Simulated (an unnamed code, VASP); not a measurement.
# SiTe2 in two plane-wave programs

Aim: how closely do two programs agree when they are given the same cell, functional and k mesh? The cell is generated by rule, not measured, and may not be a known phase. The cell is taken from a series of runs on this material, whose earlier steps may have relaxed, scaled, displaced or heated it; both programs get it as it stands.

Main program and level: unnamed code; plane waves, with VASP 6.6.1 beside it; r2SCAN.

The structure was built from a prototype and need not be the compound's stable phase.

## (1) Set-up

The structure is monoclinic, space group Pm (No. 6). Conventional cell: a = 6.484 Å, b = 4.022 Å, c = 6.484 Å, α = 90.00°, β = 90.00°, γ = 90.00°. Nearest to Si lie 6 Te at 2.68 to 2.78 Å. Nearest to Si lie 6 Te at 2.65 to 2.89 Å. Nearest to Te lie 3 Si at 2.71 to 2.78 Å. Nearest to Te lie 3 Si at 2.72 to 2.76 Å. Te has 3 Si at 2.65 to 2.74 Å nearest. Nearest to Te lie 3 Si at 2.68 to 2.89 Å. Farther neighbours and most contacts between anions are not listed.

## (2) VASP: single point, r2SCAN

A single point takes one fixed geometry, so differences don't come from the geometry; what else differs is listed under the comparison.

Lines of VASP's logs that name or quote its potential files are left out.

INCAR

```
SYSTEM = SiTe2
PREC = Accurate
ENCUT = 550
EDIFF = 1E-06
NELM = 120
ISMEAR = 1
SIGMA = 0.2
LREAL = .FALSE.
ALGO = Normal
METAGGA = R2SCAN
LASPH = .TRUE.
NBANDS = 22
LORBIT = 11
LWAVE = .FALSE.
LCHARG = .FALSE.
ISIF = 2
GGA_COMPAT = .FALSE.
LMIXTAU = .TRUE.
KPAR = 2
```

POSCAR

```
SiTe2
1.0
    6.4836180842      0.0000000000      0.0000000000
    0.0000000000      6.4836180842      0.0000000000
    0.0000000000      0.0000000000      4.0218749053
Si Te
2 4
Direct
    0.0064710186      0.9910918528      0.0000000000
    0.5146419184      0.4841296888      0.5000000000
    0.2968571149      0.3067687398      0.0000000000
    0.6928429749      0.7027545997      0.0000000000
    0.8048335265      0.1959581529      0.5000000000
    0.2008193865      0.7999722929      0.5000000000
```

KPOINTS

```
Automatic mesh
0
Gamma
6 6 12
0 0 0
```

The projector-augmented-wave data sets are Si and Te (PBE family, release 64).

Started as:

```bash
$ mpirun -np 2 vasp_std
```

Numbers of over 12 decimals in the logs are rounded to 6 here.

What it wrote:

```text
[banner, memory and clock lines left out]
running    2 mpi-ranks, on    1 nodes
 distrk:  each k-point on    1 cores,    2 groups
 distr:  one band on    1 cores,    1 groups

 POSCAR found type information on POSCAR SiTe
 POSCAR found :  2 types and       6 ions
|                                                                             |
|               ----> ADVICE to this user running VASP <----                  |
|                                                                             |
|     You enforced a specific xc type in the INCAR file but a different       |
|     [... a line on the potential file left out ...]
|     I HOPE YOU KNOW WHAT YOU ARE DOING!                                     |
|                                                                             |

 LDA part: xc-table for (None), standard interpolation
 POSCAR, INCAR and KPOINTS ok, starting setup
 FFT: planning ... GRIDC
 FFT: planning ... GRID_SOFT
 FFT: planning ... GRID
 WAVECAR not read
 entering main loop
       N       E                     dE             d eps       ncg     rms          rms(c)
DAV:   1     0.426737129560E+02    0.42674E+02   -0.12595E+04  6160   0.126E+03
DAV:   2    -0.111537104729E+03   -0.15421E+03   -0.14732E+03  7938   0.180E+02
DAV:   3    -0.122385245141E+03   -0.10848E+02   -0.10431E+02  7690   0.495E+01
DAV:   4    -0.122628840771E+03   -0.24360E+00   -0.24265E+00  7538   0.861E+00
DAV:   5    -0.122636230534E+03   -0.73898E-02   -0.73875E-02  8546   0.156E+00    0.110E+01
DAV:   6    -0.119021339399E+03    0.36149E+01   -0.31599E-01  6826   0.448E+00    0.789E+00
DAV:   7    -0.115492251498E+03    0.35291E+01   -0.19595E+00  7348   0.718E+00    0.417E+00
DAV:   8    -0.117105477151E+03   -0.16132E+01   -0.41304E-01  6706   0.437E+00    0.842E-01
DAV:   9    -0.117472708968E+03   -0.36723E+00   -0.12334E-01  7336   0.238E+00    0.708E-01
DAV:  10    -0.117575793567E+03   -0.10308E+00   -0.83552E-02  6574   0.243E+00    0.252E-01
DAV:  11    -0.117577408498E+03   -0.16149E-02   -0.73399E-03  6826   0.617E-01    0.241E-01
DAV:  12    -0.117577205551E+03    0.20295E-03   -0.24764E-03  7318   0.376E-01    0.185E-01
DAV:  13    -0.117577935318E+03   -0.72977E-03   -0.20156E-04  7450   0.118E-01    0.108E-01
DAV:  14    -0.117580703740E+03   -0.27684E-02   -0.11866E-03  6514   0.281E-01    0.541E-02
DAV:  15    -0.117580746776E+03   -0.43036E-04   -0.56368E-05  7792   0.478E-02    0.368E-02
DAV:  16    -0.117580801413E+03   -0.54637E-04   -0.28910E-05  6630   0.451E-02    0.161E-02
DAV:  17    -0.117580820290E+03   -0.18877E-04   -0.65629E-06  7426   0.215E-02    0.138E-02
DAV:  18    -0.117580832741E+03   -0.12451E-04   -0.50220E-06  6616   0.212E-02    0.813E-03
DAV:  19    -0.117580833949E+03   -0.12075E-05   -0.56144E-07  3506   0.676E-03    0.540E-03
DAV:  20    -0.117580833940E+03    0.88307E-08   -0.80270E-08  3392   0.212E-03
   1 F= -.11758083E+03 E0= -.11758068E+03  d E =-.460259E-03
```

Parts of OUTCAR (step 2):

```text
ion  position               nearest neighbor table
   1  0.006  0.991  0.000-   6 2.68   6 2.68   5 2.74   5 2.74   4 2.76   3 2.78
   2  0.515  0.484  0.500-   5 2.65   3 2.71   3 2.71   4 2.72   4 2.72   6 2.89
   3  0.297  0.307  0.000-   2 2.71   2 2.71   1 2.78   4 3.63
   4  0.693  0.703  0.000-   2 2.72   2 2.72   1 2.76   3 3.63
   5  0.805  0.196  0.500-   2 2.65   1 2.74   1 2.74   6 3.63
   6  0.201  0.800  0.500-   1 2.68   1 2.68   2 2.89   5 3.63

  LATTYP: Found a simple tetragonal cell.
 ALAT       =     6.4836180842
 C/A-ratio  =     0.6203133579

 Subroutine GETGRP returns: Found  2 space group operations
 (whereof  2 operations were pure point group operations)

The static configuration has the point symmetry C_1h.

 Found    140 irreducible k-points:

   k-points           NKPTS =    140   k-points in BZ     NKDIM =    140   number of bands    NBANDS=     22

   dimension x,y,z NGX =    50 NGY =   50 NGZ =   32
   dimension x,y,z NGXF=   100 NGYF=  100 NGZF=   64

   ENCUT  =  550.0 eV  40.42 Ry    6.36 a.u.  12.40 12.40  7.69*2*pi/ulx,y,z

   NELECT =      32.0000    total number of electrons

 k-points in reciprocal lattice and weights: Automatic mesh
   0.00000000  0.00000000  0.00000000       0.002
   0.16666667  0.00000000  0.00000000       0.005
   0.00000000  0.16666667  0.00000000       0.005
   0.33333333  0.00000000  0.00000000       0.005
   0.00000000  0.33333333  0.00000000       0.005
   0.50000000  0.00000000  0.00000000       0.002
   0.00000000  0.50000000  0.00000000       0.002
   0.16666667  0.16666667  0.00000000       0.005
  -0.16666667  0.16666667  0.00000000       0.005
[...]
-0.33333333  0.50000000  0.50000000       0.005
   0.50000000  0.50000000  0.50000000       0.002

 average (electrostatic) potential at core
       1 -87.5236       2 -87.5217       3 -93.3301       4 -93.3297       5 -93.3259
       6 -93.3217

 E-fermi :   6.0003

 k-point     1 :       0.0000    0.0000    0.0000
  band No.  band energies     occupation
    ...
     11       3.8904      2.00000
     12       4.5250      2.00000
     13       5.0043      2.00000
     14       5.0180      2.00000
     15       6.0479      0.60981
     16       6.0929      0.30181
     17       6.4910     -0.00284
     18       6.9243     -0.00000
     19       8.1141     -0.00000
     20       8.1173     -0.00000
    ...

 k-point     2 :       0.1667    0.0000    0.0000
  band No.  band energies     occupation
    ...
     11       3.6521      2.00000
     12       4.2673      2.00000
     13       5.0342      2.00000
     14       5.1757      2.00000
     15       5.8139      2.03316
     16       6.0698      0.44990
     17       6.4923     -0.00276
     18       6.6799     -0.00002
     19       8.0669     -0.00000
     20       8.3662     -0.00000
    ...

 k-point     3 :       0.0000    0.1667    0.0000
  band No.  band energies     occupation
    ...
     11       3.6517      2.00000
     12       4.2671      2.00000
     13       5.0387      2.00000
     14       5.1715      2.00000
     15       5.8214      2.02093
     16       6.0630      0.49739
     17       6.4985     -0.00241
     18       6.6743     -0.00002
     19       8.0718     -0.00000
     20       8.3605     -0.00000
    ...

  Total        0.2262677      0.2110303     -0.0125441     -0.3952790      0.0000000      0.0000000
  in kB        2.1442224      1.9998253     -0.1188740     -3.7458543      0.0000000      0.0000000
  external PRESSURE =       1.3417245 kB  Pullay stress =       0.0000000 kB

  energy-cutoff  :      550.00
  volume of cell :      169.07
      direct lattice vectors                 reciprocal lattice vectors
     6.483618084  0.000000000  0.000000000     0.154234871  0.000000000  0.000000000
     0.000000000  6.483618084  0.000000000     0.000000000  0.154234871  0.000000000
     0.000000000  0.000000000  4.021874905     0.000000000  0.000000000  0.248640254

 POSITION                                       TOTAL-FORCE (eV/Angst)
 -----------------------------------------------------------------------------------
      0.04196      6.42586      0.00000         0.011694     -0.019697      0.000000
      3.33674      3.13891      2.01094         0.001820     -0.006293      0.000000
      1.92471      1.98897      0.00000        -0.045915      0.077279      0.000000
      4.49213      4.55639      0.00000        -0.082412      0.040703      0.000000
      5.21823      1.27052      2.01094         0.103964     -0.092459      0.000000
      1.30204      5.18671      2.01094         0.010848      0.000467      0.000000
 -----------------------------------------------------------------------------------
    total drift:                                0.000004      0.000080      0.000000

  FREE ENERGIE OF THE ION-ELECTRON SYSTEM (eV)
  ---------------------------------------------------
  free  energy   TOTEN  =      -117.5808339401 eV

  energy  without entropy=     -117.5803736813  energy(sigma->0) =     -117.58068052

 total charge
# of ion       s       p       d       tot
------------------------------------------
    1        0.788   0.699   0.000   1.488
    2        0.788   0.702   0.000   1.490
    3        1.399   1.958   0.041   3.398
    4        1.398   1.960   0.041   3.399
    5        1.395   1.975   0.042   3.412
    6        1.400   1.956   0.041   3.398
--------------------------------------------------
tot          7.169   9.251   0.165  16.584

[... 3 further parts left out ...]
```

The run ends at a pressure of 0.13 GPa, with forces up to 0.14 eV/Å.

## (3) the unnamed code: single point, r2SCAN

The unnamed code runs on its default PAW (the set named soft_2) files.

The same cell, functional, mesh and smearing now go to the unnamed code, which takes its cutoff from its data sets.

input.yaml

```yaml
crystal:
  lattice:
    - [6.4836180842, 0.0, 0.0]
    - [0.0, 6.4836180842, 0.0]
    - [0.0, 0.0, 4.0218749053]
  atoms:
    - { symbol: Si, position: [0.0064710186, -0.0089081472, 0.0] }
    - { symbol: Si, position: [0.5146419184, 0.4841296888, 0.5] }
    - { symbol: Te, position: [0.2968571149, 0.3067687398, 0.0] }
    - { symbol: Te, position: [0.6928429749, 0.7027545997, 0.0] }
    - { symbol: Te, position: [0.8048335265, 0.1959581529, 0.5] }
    - { symbol: Te, position: [0.2008193865, 0.7999722929, 0.5] }
kpoints:
  mp_grid: { grid: [6, 6, 12] }
hamiltonian:
  xc: r2scan
scf:
  occupations: { method: methfessel_paxton, width: 0.2 }
output:
  forces: true
  stress: true
  eigenvalues: true
```

Started as:

```bash
$ dft run input.yaml --threads 8 --pin off --max-ram 14336MiB --backend cpu --events-out ev --progress --plain --runs-dir out
```

What it wrote:

```text
Engine: dft, aarch64-unknown-linux-gnu
Pseudopotentials: kind: paw
Pseudopotential: Si, paw, valence charge 4, recommended cutoff 500 eV (meta_gga), Si.paw
Pseudopotential: Te, paw, valence charge 16, recommended cutoff 500 eV (meta_gga), Te.paw
Functional definition: r2SCAN
  parameter k0 = 0.174
  parameter k1 = 0.065
  parameter a1 = 4.9479
  exchange = r2scan_x(k0 = k0, k1 = k1, a1 = a1)
  correlation = r2scan_c
Crystal: 6 atoms, lattice volume = 169.069 Å³
Basis set: ecut = 500 eV, 4307 PW (Γ), exchange–correlation on 192×192×120 points (64 copies of the dense FFT grid, shifted against one another)
Bands: 44, of which v1, the nominal top of the filled ones, is band 36 counted from 1 (35 counted from 0)
Symmetry: 2 space group operations
Space group: Pm (ITA 6), of the structure as read, at distance tolerance 5.5e-5 Å
k-points: 140 of 432 (time reversal used)
Non-local potential: Si, projectors of the file, l = 0: 2, l = 1: 2, l = 2: 2
Non-local potential: Te, projectors of the file, l = 0: 2, l = 1: 2, l = 2: 2, l = 3: 2
PAW form: soft (Blöchl's): semilocal exchange-correlation on the pseudo side does not see the compensation charge
PAW frozen core: Si, regenerated for the run's functional (the file was generated under x = pbe(κ = 0.804, μ = 0.219515), c = pbe(β = 0.066725))
PAW frozen core: Te, regenerated for the run's functional (the file was generated under x = pbe(κ = 0.804, μ = 0.219515), c = pbe(β = 0.066725))
PAW one-centre angular grid: Si, 302 points (default); XC on 160 Gauss nodes
PAW one-centre angular grid: Te, 590 points (default); XC on 160 Gauss nodes
Initial density: superposition of atomic densities (neutral atoms: chi_scale 0, normalization atom), corrected by the library's trained network
Initial wavefunctions: pseudopotential atomic-orbital guess
Functional: x = r2scan, c = r2scan; τ floored in thin density (d = 2e-4 eV/Å³)
SCF iter   1: F=—  HF=-29255.779118 eV  |F-HF|=—  |Δ(HF+E_count)|=         —  Δρ=5.06e-3  dr2=8.38e-2  dr2_τ=8.21e-3  ethr=1.77e-3  ⟨swp⟩=7.2  Hψ=26077  notcnv=0
preconditioner: auto → Kerker (q_TF=auto, 2.366 Å⁻¹)  [metal: Δε(μ)=0.015 eV  Ē_g=8.742 eV  σ=0.200 eV  W_gap=0.06  n_scr=38 (ndim 8)  ℏωp=16.2 eV  f_vac=0.001  D(μ)=3.41/eV (n_scr^D=18)]
SCF iter   2: F=—  HF=-29255.817064 eV  |F-HF|=—  |Δ(HF+E_count)|=   3.79e-2  S|Δr|=    0.00e0  Δρ=3.08e-3  dr2=2.78e-2  dr2_τ=1.04e-4  ethr=1.16e-4  ⟨swp⟩=2.0  Hψ=8715  notcnv=0  defer=1
SCF iter   3: F=—  HF=-29255.812433 eV  |F-HF|=—  |Δ(HF+E_count)|=   4.63e-3  S|Δr|=    0.00e0  Δρ=5.52e-4  dr2=5.17e-4  dr2_τ=1.35e-5  ethr=3.86e-5  ⟨swp⟩=2.0  Hψ=7448  notcnv=0  defer=1
SCF iter   4: F=—  HF=-29255.812501 eV  |F-HF|=—  |Δ(HF+E_count)|=   6.75e-5  S|Δr|=    0.00e0  Δρ=2.42e-4  dr2=1.77e-4  dr2_τ=9.92e-7  ethr=7.18e-7  ⟨swp⟩=3.0  Hψ=12343  notcnv=0  defer=1
SCF iter   5: F=—  HF=-29255.812516 eV  |F-HF|=—  |Δ(HF+E_count)|=   1.57e-5  S|Δr|=    0.00e0  Δρ=8.84e-5  dr2=3.74e-5  dr2_τ=2.23e-7  ethr=2.45e-7  ⟨swp⟩=2.2  Hψ=7270  notcnv=0  defer=1
SCF iter   6: F=—  HF=-29255.812541 eV  |F-HF|=—  |Δ(HF+E_count)|=   2.47e-5  S|Δr|=    0.00e0  Δρ=3.10e-5  dr2=3.67e-6  dr2_τ=1.80e-8  ethr=5.20e-8  ⟨swp⟩=2.0  Hψ=7955  notcnv=0  defer=2
SCF iter   7: F=—  HF=-29255.812542 eV  |F-HF|=—  |Δ(HF+E_count)|=   7.12e-7  S|Δr|=    0.00e0  Δρ=9.85e-6  dr2=1.96e-7  dr2_τ=3.12e-9  ethr=5.10e-9  ⟨swp⟩=2.0  Hψ=8113  notcnv=0  defer=2
SCF iter   8: F=-29255.812542 eV  HF=-29255.812542 eV  |F-HF|=8.37e-9  |Δ(HF+E_count)|=   2.89e-8  S|Δr|=    0.00e0  Δρ=3.33e-6  dr2=2.35e-8  dr2_τ=4.54e-10  ethr=1.39e-10  ⟨swp⟩=11.5  Hψ=26941  notcnv=0
SCF 1 converged in 8 iterations: F = -29255.812542 eV  dr2 = 2.35e-8
  greatest PAW one-centre occupation: 0.997 electrons in one spin orbital (limit 2), on the Te atom at site 5 (counted from 0), in its partial waves of l = 2
SCF converged after 8 iterations
Stability not checked: this state was not tested for a lower state beside it, because cold or Methfessel-Paxton smearing, or corrected tetrahedra, fill the levels in a way that the test cannot read (fill_not_monotonic; see scf.lower_state_search)
Free energy (F): -29255.812542 eV
Harris-Foulkes:  -29255.812542 eV  (|F-HF|=8.37e-9)
Internal energy: -29255.812057 eV  (E = F + TS)
E sigma→0 (E₀):  -29255.812420 eV
Entropy (-TS):   -0.000485 eV (-0.081 meV/atom)
Fermi energy:    8.350059 eV
--- Per-component energies (eV) ---
  E_band       = -1083.748613
  E_kinetic    = 801.084456
  E_local      = -5258.246365  (includes V_loc(G=0)·N_el)
  E_nonlocal   = -1193.847397
  E_hartree    = 3325.796336
  E_xc         = -562.375237
  E_vxc        = -544.884625  (∫ρ·V_xc dr)
  E_paw        = -19784.252829  (= ΣΔE_a)
  E_vpaw       = -1570.792131  (= ΣTr[D̂ρ^β])
  E_aug_tail   = -0.000147  (compensation charges beyond the density's cutoff)
  E_vtau       = 31.345310  (kinetic-family band-sum trace: ∫τ·v_τ [+ j·A + Jᵃ·Aᵃ] dr)
  E_ewald      = -6584.957430
  E_core_change = 0.986556  (= ΣΔE_core)
  E_smearing   = -0.000485  (= −TS)
  E_closure    = 0.000000  (closes the sum)
  Σ components = -29255.812542   (vs F -29255.812542, Δ=0.00e0)
--- Forces (eV/Å), atoms counted from 1 ---
  atom   1  Si     0.01511236    -0.02393701     0.00000000
  atom   2  Si     0.00620150    -0.01131519     0.00000000
  atom   3  Te    -0.04221186     0.08136504     0.00000000
  atom   4  Te    -0.08582024     0.03767707     0.00000000
  atom   5  Te     0.10358970    -0.09200343     0.00000000
  atom   6  Te     0.00315123     0.00818581     0.00000000
  max |Σ_I F_I| component: 2.77e-5 eV/Å
--- Stress (GPa, compression-positive) ---
        0.187416      -0.374235       0.000000
       -0.374235       0.173406       0.000000
        0.000000       0.000000      -0.052633
  P = ⅓ Tr σ = 0.1027 GPa (1.027 kbar)
--- Band table (eV; the first three rows and the last of 140) ---
  k-point 0: bands = [... 32 lower, 7.3539, 7.3682, 8.3959, 8.4411, 8.8444, 9.2706, 10.4679, 10.4707, ... 4 higher]
  k-point 1: bands = [... 32 lower, 6.8504, 7.7392, 8.4801, 8.4986, 9.1680, 9.2442, 10.7744, 10.7887, ... 4 higher]
  k-point 2: bands = [... 32 lower, 5.9418, 8.2798, 8.3219, 8.4587, 8.8543, 10.1879, 11.0763, 11.3889, ... 4 higher]
  k-point 139: bands = [... 32 lower, 7.1700, 7.2011, 7.6166, 7.6187, 8.2059, 8.2399, 11.7845, 11.8220, ... 4 higher]
```

Wall time 38 s (8 threads of Arm Neoverse N1, shared host); peak memory 1.5 GiB.

The column dr2 measures how far the density is from self-consistency, as an energy; F and HF (Harris–Foulkes) agree once it is small.

The run ends at a pressure of 0.10 GPa, with forces up to 0.14 eV/Å.

## (4) Comparison

Known differences besides the potentials themselves: VASP keeps PBE cores, the unnamed code makes them for the functional; the data sets hold 72 valence electrons in the unnamed code (on its default PAW (the set named soft_2) files) and 32 in VASP; the cutoff is 500 eV in the unnamed code and 550 eV in VASP. Total energies have different zeros and are not compared.

Compared:

| quantity | unnamed code | VASP | difference |
| --- | --- | --- | --- |
| pressure (GPa) | 0.10 | 0.13 | -0.03 |

Forces (eV/Å; atoms numbered as in POSCAR):

| atom | unnamed code x, y, z | VASP x, y, z |
| --- | --- | --- |
| Si1 | 0.015, -0.024, 0.000 | 0.012, -0.020, 0.000 |
| Si2 | 0.006, -0.011, 0.000 | 0.002, -0.006, 0.000 |
| Te3 | -0.042, 0.081, 0.000 | -0.046, 0.077, 0.000 |
| Te4 | -0.086, 0.038, 0.000 | -0.082, 0.041, 0.000 |
| Te5 | 0.104, -0.092, 0.000 | 0.104, -0.092, 0.000 |
| Te6 | 0.003, 0.008, 0.000 | 0.011, 0.000, 0.000 |

The forces differ by 3.7 meV/Å r.m.s., which is 8.2 % of the r.m.s. force of 0.045 eV/Å (both taken over all components).

## (5) Outcome

| Quantity | Value |
| --- | --- |
| r.m.s. force difference (single point, r2SCAN) | 3.7 meV/Å |

**Reading.** The r.m.s. force difference is 3.7 meV/Å (single point, r2SCAN), within the 12 meV/Å picked in this series as the mark of a large difference. The data sets hold unlike numbers of valence electrons (72 in the unnamed code and 32 in VASP), so part of the differences may come from the potentials. How closely two codes agree says nothing of how well the functional describes the real material.

[Lines on the potential files, build, host, timing and source positions are cut from VASP's logs without a mark.]

[Logs are printed without paths, hosts, clocks, repeated set-up lines and the standing remarks that a program may print on its own settings, such as how far it seeks lower states.]

[Hosts, paths, dates, database ids (printed as entryN), source tags and the programs' standing remarks are cut or masked in the printed files.]

[VASP runs that did not converge can be left out without a line of their own.]
